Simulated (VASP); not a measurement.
VASP runs on Co₂Si (space group Pnma) share one base input (PBE GGA, plane waves, VASP's PBE PAW potentials (set 64)) and change the settings named in each case.

INCAR:
```
SYSTEM = Co2Si
PREC = Accurate
ENCUT = 300
EDIFF = 1E-6
NELM = 100
ALGO = Normal
LREAL = .FALSE.
LASPH = .TRUE.
ISMEAR = 1
SIGMA = 0.1
GGA = PE
LMAXMIX = 4
LWAVE = .FALSE.
LCHARG = .FALSE.
ISIF = 2
ISPIN = 2
LORBIT = 11
```

**KPOINTS**
```
kpoints
0
G
  3 4 3
```

### POSCAR
```
Co2Si
1
    4.8056660000     0.0000000000     0.0000000000
    0.0000000000     3.6666410000     0.0000000000
    0.0000000000     0.0000000000     6.8947450000
Co Si
8 4
Direct
  0.8274900000   0.7500000000   0.5635800000
  0.1725100000   0.2500000000   0.4364200000
  0.6725100000   0.2500000000   0.0635800000
  0.3274900000   0.7500000000   0.9364200000
  0.5358200000   0.2500000000   0.7214000000
  0.4641800000   0.7500000000   0.2786000000
  0.9641800000   0.7500000000   0.2214000000
  0.0358200000   0.2500000000   0.7786000000
  0.2008900000   0.2500000000   0.1036800000
  0.7991100000   0.7500000000   0.8963200000
  0.2991100000   0.7500000000   0.6036800000
  0.7008900000   0.2500000000   0.3963200000
```

POTCAR, in this order: Co Si (PBE.64 set). Program: vasp_std. The INCAR's line for the spin-polarised start is left out here.

| change | pressure (GPa) | largest force (eV/Å) | moment (μB) | −TS (eV) |
|---|---|---|---|---|
| base run | 11.58 | 0.363 | 1.08 | 0.0052 |
| KPOINTS 3×4×3 Γ-centred mesh shifted by (0.5, 0.5, 0.5) | 12.08 | 0.324 | 2.28 | 0.0083 |
| ISYM = 0 | 11.58 | 0.363 | 1.08 | 0.0052 |
| SIGMA = 0.3 | 11.68 | 0.341 | 1.59 | 0.0164 |
| NBANDS = 48 | 11.62 | 0.363 | 1.08 | 0.0052 |
 Energies of different potentials or functionals have different zeros.  The run has a spin-polarised start. At 300 eV the pressure can carry a Pulay error. Moments are per cell and not converged on this coarse k-mesh: shifting the mesh alone takes the moment from 1.08 to 2.28 μB, so its change with SIGMA can't be read as a property of Co₂Si.

Left out are runs that ran out of time, are held back, or changed the cell or the kind of run, fixed moments of cells without a moment, rows past the twelfth, gaps on odd meshes, pressures of charged cells and columns that move by less than the noise.

The structure comes from a computed database's Co2Si entry; how it stands against other phases isn't given here. The cell was not relaxed at this level, forces remain on its atoms, its lattice was scaled by up to 2.5 %. The start was ferromagnetic, with 3 μB on each Co and none on Si; other spin orders were not tried.
